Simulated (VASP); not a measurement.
```xyz
1
Lattice="0.0000 1.9115 1.9115 1.9115 0.0000 1.9115 1.9115 1.9115 0.0000" Properties=species:S:1:pos:R:3 pbc="T T T"
Rh     0.0000     0.0000     0.0000
```

The numbers are results of PBE GGA, VASP's PBE PAW potentials (set 64) (plane waves; VASP), not measurements. Numerical set-up: 480 eV cut-off, 16×16×16 Γ-centred mesh, first-order Methfessel-Paxton smearing of 0.10 eV, potentials Rh_pv.

Each row applies one change to this cell, which was relaxed at other settings and keeps the small stress of the first row; at a fixed cut-off the stress holds a Pulay part, so it need not integrate to ΔE exactly. Stress is in GPa, positive when the cell is compressed.

```
change                             ΔE (meV/atom)     σxx     σyy     σzz  largest shear component, with its sign (GPa)  largest force (eV/Å)
---------------------------------  -------------  ------  ------  ------  --------------------------------------------  --------------------
none                                         0.0    1.49    1.49    1.49                                          0.00                 0.000
isotropic strain of +2.0 %                  30.0  -12.00  -12.00  -12.00                                          0.00                 0.000
isotropic strain of +1.0 %                   5.9   -5.83   -5.83   -5.83                                          0.00                 0.000
uniaxial strain of -1.0 % along y            3.2    3.44    5.81    3.44                                          0.00                 0.000
uniaxial strain of +3.0 % along z           11.2   -3.57   -3.57   -9.80                                          0.00                 0.000
isotropic strain of -0.5 %                   4.7    5.63    5.63    5.63                                          0.00                 0.000
uniaxial strain of -1.5 % along x            6.3    8.08    4.48    4.48                                          0.00                 0.000
isotropic strain of +3.0 %                  70.1  -17.16  -17.16  -17.16                                          0.00                 0.000
```

Failed runs are left out, and for metals the shear rows, which the mesh's noise covers.

The compound is Rh in the fcc structure.
